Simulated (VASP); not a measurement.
OSZICAR of a VASP run on Ti$_{23}$O$_{48}$:

### OSZICAR
```
...
RMM:   7    -0.612588550598E+03   -0.10450E-04   -0.59554E-04   490   0.577E-02    0.103E-01
RMM:   8    -0.612588510820E+03    0.39778E-04   -0.14179E-04   462   0.276E-02    0.850E-02
RMM:   9    -0.612588488821E+03    0.21999E-04   -0.81865E-05   425   0.200E-02    0.518E-02
RMM:  10    -0.612588484208E+03    0.46133E-05   -0.42375E-05   338   0.140E-02
   8 F= -.61258848E+03 E0= -.61256137E+03  d E =-.313571E-01
       N       E                     dE             d eps       ncg     rms          rms(c)
DAV:   1    -0.612588512204E+03   -0.23383E-04   -0.12201E+00   480   0.256E+00    0.269E-01
RMM:   2    -0.612590483419E+03   -0.19712E-02   -0.28994E-02   456   0.471E-01    0.335E-01
RMM:   3    -0.612591133621E+03   -0.65020E-03   -0.76697E-03   505   0.204E-01    0.185E-01
RMM:   4    -0.612591026405E+03    0.10722E-03   -0.15140E-03   479   0.962E-02    0.165E-01
RMM:   5    -0.612590909385E+03    0.11702E-03   -0.45084E-04   471   0.601E-02    0.101E-01
RMM:   6    -0.612590879989E+03    0.29396E-04   -0.21527E-04   450   0.345E-02    0.566E-02
RMM:   7    -0.612590881155E+03   -0.11666E-05   -0.69537E-05   390   0.197E-02
   9 F= -.61259088E+03 E0= -.61256394E+03  d E =-.337541E-01
       N       E                     dE             d eps       ncg     rms          rms(c)
DAV:   1    -0.612582461557E+03    0.84184E-02   -0.11887E+01   472   0.805E+00    0.684E-01
RMM:   2    -0.612605400427E+03   -0.22939E-01   -0.28312E-01   456   0.146E+00    0.958E-01
RMM:   3    -0.612611774928E+03   -0.63745E-02   -0.70552E-02   499   0.624E-01    0.547E-01
RMM:   4    -0.612610945182E+03    0.82975E-03   -0.98635E-03   490   0.249E-01    0.521E-01
RMM:   5    -0.612610232764E+03    0.71242E-03   -0.31301E-03   477   0.156E-01    0.355E-01
RMM:   6    -0.612610159898E+03    0.72866E-04   -0.23915E-03   467   0.112E-01    0.224E-01
RMM:   7    -0.612610172899E+03   -0.13002E-04   -0.57577E-04   481   0.602E-02    0.179E-01
RMM:   8    -0.612610083442E+03    0.89458E-04   -0.13493E-04   452   0.289E-02    0.139E-01
RMM:   9    -0.612610040434E+03    0.43007E-04   -0.17640E-04   449   0.275E-02    0.781E-02
RMM:  10    -0.612610035677E+03    0.47572E-05   -0.41176E-05   330   0.155E-02
  10 F= -.61261004E+03 E0= -.61258325E+03  d E =-.191545E-01
       N       E                     dE             d eps       ncg     rms          rms(c)
DAV:   1    -0.612608116572E+03    0.19239E-02   -0.16615E+00   480   0.301E+00    0.281E-01
RMM:   2    -0.612611332769E+03   -0.32162E-02   -0.39458E-02   456   0.542E-01    0.376E-01
RMM:   3    -0.612612227681E+03   -0.89491E-03   -0.97744E-03   500   0.232E-01    0.222E-01
RMM:   4    -0.612612131939E+03    0.95742E-04   -0.16326E-03   493   0.100E-01    0.217E-01
RMM:   5    -0.612612028795E+03    0.10314E-03   -0.40057E-04   475   0.570E-02    0.156E-01
RMM:   6    -0.612612009038E+03    0.19757E-04   -0.32837E-04   465   0.413E-02    0.101E-01
RMM:   7    -0.612612012682E+03   -0.36442E-05   -0.94846E-05   425   0.235E-02
  11 F= -.61261201E+03 E0= -.61258525E+03  d E =-.211315E-01
       N       E                     dE             d eps       ncg     rms          rms(c)
DAV:   1    -0.612607914911E+03    0.40941E-02   -0.59846E+00   456   0.581E+00    0.516E-01
RMM:   2    -0.612618605614E+03   -0.10691E-01   -0.13970E-01   456   0.103E+00    0.602E-01
RMM:   3    -0.612621606479E+03   -0.30009E-02   -0.34740E-02   497   0.445E-01    0.315E-01
RMM:   4    -0.612621190565E+03    0.41591E-03   -0.53599E-03   489   0.188E-01    0.278E-01
RMM:   5    -0.612620817184E+03    0.37338E-03   -0.15859E-03   462   0.119E-01    0.135E-01
RMM:   6    -0.612620820838E+03   -0.36545E-05   -0.83734E-04   462   0.698E-02    0.729E-02
RMM:   7    -0.612620820535E+03    0.30329E-06   -0.18063E-04   474   0.340E-02    0.557E-02
RMM:   8    -0.612620809219E+03    0.11316E-04   -0.50287E-05   361   0.164E-02    0.401E-02
RMM:   9    -0.612620804650E+03    0.45685E-05   -0.25904E-05   297   0.120E-02
  12 F= -.61262080E+03 E0= -.61259388E+03  d E =-.879197E-02
       N       E                     dE             d eps       ncg     rms          rms(c)
DAV:   1    -0.612620685708E+03    0.12351E-03   -0.19247E-01   496   0.104E+00    0.953E-02
RMM:   2    -0.612621037348E+03   -0.35164E-03   -0.44992E-03   456   0.184E-01    0.112E-01
RMM:   3    -0.612621132409E+03   -0.95061E-04   -0.10996E-03   498   0.794E-02    0.615E-02
RMM:   4    -0.612621118794E+03    0.13615E-04   -0.21066E-04   475   0.373E-02    0.561E-02
RMM:   5    -0.612621106389E+03    0.12405E-04   -0.53698E-05   372   0.221E-02    0.305E-02
RMM:   6    -0.612621105012E+03    0.13764E-05   -0.27985E-05   302   0.129E-02
  13 F= -.61262111E+03 E0= -.61259415E+03  d E =-.909233E-02
       N       E                     dE             d eps       ncg     rms          rms(c)
DAV:   1    -0.612617128709E+03    0.39777E-02   -0.34083E+00   456   0.443E+00    0.423E-01
RMM:   2    -0.612623419200E+03   -0.62905E-02   -0.88475E-02   456   0.833E-01    0.672E-01
RMM:   3    -0.612625147068E+03   -0.17279E-02   -0.19895E-02   494   0.351E-01    0.395E-01
RMM:   4    -0.612624883689E+03    0.26338E-03   -0.36649E-03   482   0.152E-01    0.340E-01
RMM:   5    -0.612624569364E+03    0.31432E-03   -0.10600E-03   474   0.940E-02    0.247E-01
RMM:   6    -0.612624527543E+03    0.41821E-04   -0.60041E-04   469   0.589E-02    0.151E-01
RMM:   7    -0.612624530585E+03   -0.30419E-05   -0.18405E-04   455   0.324E-02    0.113E-01
RMM:   8    -0.612624516470E+03    0.14115E-04   -0.36333E-05   314   0.148E-02    0.891E-02
RMM:   9    -0.612624504645E+03    0.11825E-04   -0.21232E-05   283   0.107E-02    0.643E-02
RMM:  10    -0.612624499768E+03    0.48773E-05   -0.20891E-05   281   0.100E-02
  14 F= -.61262450E+03 E0= -.61259766E+03  d E =-.339476E-02
       N       E                     dE             d eps       ncg     rms          rms(c)
DAV:   1    -0.612624479201E+03    0.25444E-04   -0.14409E-02   512   0.287E-01    0.227E-02
RMM:   2    -0.612624504030E+03   -0.24830E-04   -0.37608E-04   456   0.545E-02    0.328E-02
RMM:   3    -0.612624508708E+03   -0.46774E-05   -0.72714E-05   393   0.232E-02    0.133E-02
RMM:   4    -0.612624508659E+03    0.48803E-07   -0.15337E-05   272   0.101E-02
  15 F= -.61262451E+03 E0= -.61259766E+03  d E =-.340365E-02
       N       E                     dE             d eps       ncg     rms          rms(c)
DAV:   1    -0.612623327372E+03    0.11813E-02   -0.15117E+00   456   0.302E+00    0.288E-01
RMM:   2    -0.612625899709E+03   -0.25723E-02   -0.36176E-02   456   0.537E-01    0.390E-01
RMM:   3    -0.612626575223E+03   -0.67551E-03   -0.77488E-03   490   0.229E-01    0.223E-01
RMM:   4    -0.612626460056E+03    0.11517E-03   -0.16615E-03   486   0.105E-01    0.198E-01
RMM:   5    -0.612626341134E+03    0.11892E-03   -0.43308E-04   464   0.650E-02    0.120E-01
RMM:   6    -0.612626333476E+03    0.76575E-05   -0.23782E-04   462   0.384E-02    0.660E-02
RMM:   7    -0.612626331160E+03    0.23166E-05   -0.58525E-05   370   0.206E-02
  16 F= -.61262633E+03 E0= -.61259953E+03  d E =-.182250E-02
       N       E                     dE             d eps       ncg     rms          rms(c)
DAV:   1    -0.612626319352E+03    0.14125E-04   -0.76559E-03   528   0.216E-01    0.570E-02
RMM:   2    -0.612626333498E+03   -0.14146E-04   -0.24414E-04   465   0.419E-02    0.495E-02
RMM:   3    -0.612626336338E+03   -0.28403E-05   -0.50124E-05   357   0.200E-02    0.165E-02
RMM:   4    -0.612626337320E+03   -0.98174E-06   -0.16138E-05   261   0.116E-02
  17 F= -.61262634E+03 E0= -.61259952E+03  d E =-.182866E-02
       N       E                     dE             d eps       ncg     rms          rms(c)
DAV:   1    -0.612625076939E+03    0.12594E-02   -0.97684E-01   464   0.244E+00    0.202E-01
RMM:   2    -0.612626998744E+03   -0.19218E-02   -0.23987E-02   456   0.444E-01    0.287E-01
RMM:   3    -0.612627453068E+03   -0.45432E-03   -0.51480E-03   490   0.189E-01    0.160E-01
RMM:   4    -0.612627399406E+03    0.53662E-04   -0.10493E-03   492   0.825E-02    0.147E-01
RMM:   5    -0.612627338895E+03    0.60511E-04   -0.26315E-04   469   0.497E-02    0.939E-02
RMM:   6    -0.612627333527E+03    0.53680E-05   -0.14610E-04   463   0.305E-02    0.585E-02
RMM:   7    -0.612627334111E+03   -0.58394E-06   -0.41904E-05   344   0.169E-02
  18 F= -.61262733E+03 E0= -.61260058E+03  d E =-.996791E-03
       N       E                     dE             d eps       ncg     rms          rms(c)
DAV:   1    -0.612627307385E+03    0.26141E-04   -0.98858E-03   528   0.247E-01    0.482E-02
RMM:   2    -0.612627329512E+03   -0.22127E-04   -0.29325E-04   459   0.474E-02    0.446E-02
RMM:   3    -0.612627334164E+03   -0.46517E-05   -0.59507E-05   385   0.217E-02    0.178E-02
RMM:   4    -0.612627335482E+03   -0.13184E-05   -0.15819E-05   265   0.113E-02
  19 F= -.61262734E+03 E0= -.61260058E+03  d E =-.998163E-03
       N       E                     dE             d eps       ncg     rms          rms(c)
DAV:   1    -0.612626438186E+03    0.89598E-03   -0.64194E-01   464   0.198E+00    0.142E-01
RMM:   2    -0.612627697486E+03   -0.12593E-02   -0.14677E-02   456   0.342E-01    0.190E-01
RMM:   3    -0.612627984279E+03   -0.28679E-03   -0.31377E-03   494   0.145E-01    0.106E-01
RMM:   4    -0.612627970057E+03    0.14222E-04   -0.58119E-04   494   0.617E-02    0.998E-02
RMM:   5    -0.612627938444E+03    0.31613E-04   -0.16872E-04   476   0.377E-02    0.638E-02
RMM:   6    -0.612627934836E+03    0.36083E-05   -0.86462E-05   450   0.240E-02
  20 F= -.61262793E+03 E0= -.61260121E+03  d E =-.599353E-03
```

**Question.** Which electronic solver shows in the log?

**Answer.** Both blocked Davidson (DAV) and RMM-DIIS (RMM) show: each ionic step opens with Davidson and goes on with RMM-DIIS. The INCAR had ALGO = Fast.

**Question.** Can the final energy be trusted as converged?

**Answer.** Self-consistency was reached. It stopped with EDIFF = 1E-5, NELM = 100, NSW = 60 and EDIFFG = -0.03 after 20 ionic steps (PBE GGA, plane waves, VASP's PBE PAW potentials (set 64)).  The supercell is sampled at Γ alone, which is coarse: total energies, pressure and levels can be off, energies of defects by several tenths of an eV.

The cell is a supercell with a defect, built from TiO2 (rutile): vac_Ti. The run is not spin-polarised, so no state with unpaired spins was tried.
